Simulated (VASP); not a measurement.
All values below come from PBEsol GGA, VASP's PBE PAW potentials (set 64) (plane waves; VASP).

VASP input:

**POSCAR**
```
TiO2
1
    4.3417275656     0.0000000000     0.0000000000
    0.0000000000     4.3417275656     0.0000000000
    0.0000000000     0.0000000000     2.8509886928
Ti O
2 4
Direct
  1.0000000000   1.0000000000   1.0000000000
  0.5000000000   0.5000000000   0.5000000000
  0.3014243460   0.3014243460   1.0000000000
  0.8014243460   0.1985756540   0.5000000000
  0.1985756540   0.8014243460   0.5000000000
  0.6985756540   0.6985756540   0.0000000000
```

### KPOINTS
```
Automatic mesh
0
Gamma
5 5 8
0 0 0
```

INCAR:
```
SYSTEM=TiO2
PREC=Accurate; ENCUT=620; LREAL=.FALSE.
LASPH=.TRUE.
EDIFF=1E-6; NELM=100; ALGO=Normal
LMAXMIX=4
ISMEAR=0; SIGMA=0.05
GGA=PS
IBRION=2; NSW=40; ISIF=3
EDIFFG=-0.02; PSTRESS=450
LWAVE=.FALSE.; LCHARG=.FALSE.
```

POTCAR, in this order: Ti_sv O (PBE.64 set). Program: vasp_std.

What does the run give for the energy per atom (σ→0) and band gap (on the k-mesh)?

| Property | Result |
|---|---|
| energy per atom (σ→0) | -9.177 eV/atom |
| band gap (on the k-mesh) | 2.03 eV |

OSZICAR:
```
...
DAV:   8    -0.550942429680E+02   -0.47001E-01   -0.15177E+00  2056   0.130E+01    0.236E+00
DAV:   9    -0.550563760866E+02    0.37867E-01   -0.58081E-01  2128   0.806E+00    0.123E+00
DAV:  10    -0.550599526313E+02   -0.35765E-02   -0.72431E-02  2104   0.227E+00    0.251E-01
DAV:  11    -0.550595591021E+02    0.39353E-03   -0.90194E-03  2412   0.791E-01    0.588E-02
DAV:  12    -0.550595618694E+02   -0.27673E-05   -0.50756E-04  2084   0.235E-01    0.344E-02
DAV:  13    -0.550595620475E+02   -0.17809E-06   -0.77324E-05  2092   0.621E-02    0.862E-03
DAV:  14    -0.550595622809E+02   -0.23342E-06   -0.54259E-06  1904   0.202E-02
   1 F= -.39964929E+02 E0= -.39964929E+02  d E =-.399649E+02
```

The compound is TiO2 in the rutile structure. It was relaxed first under an external pressure of 45 GPa, where rutile is no longer the stable phase. With PSTRESS set, the F and E0 on OSZICAR's last line include the PV term (an enthalpy), while the energy per atom in the table leaves it out.
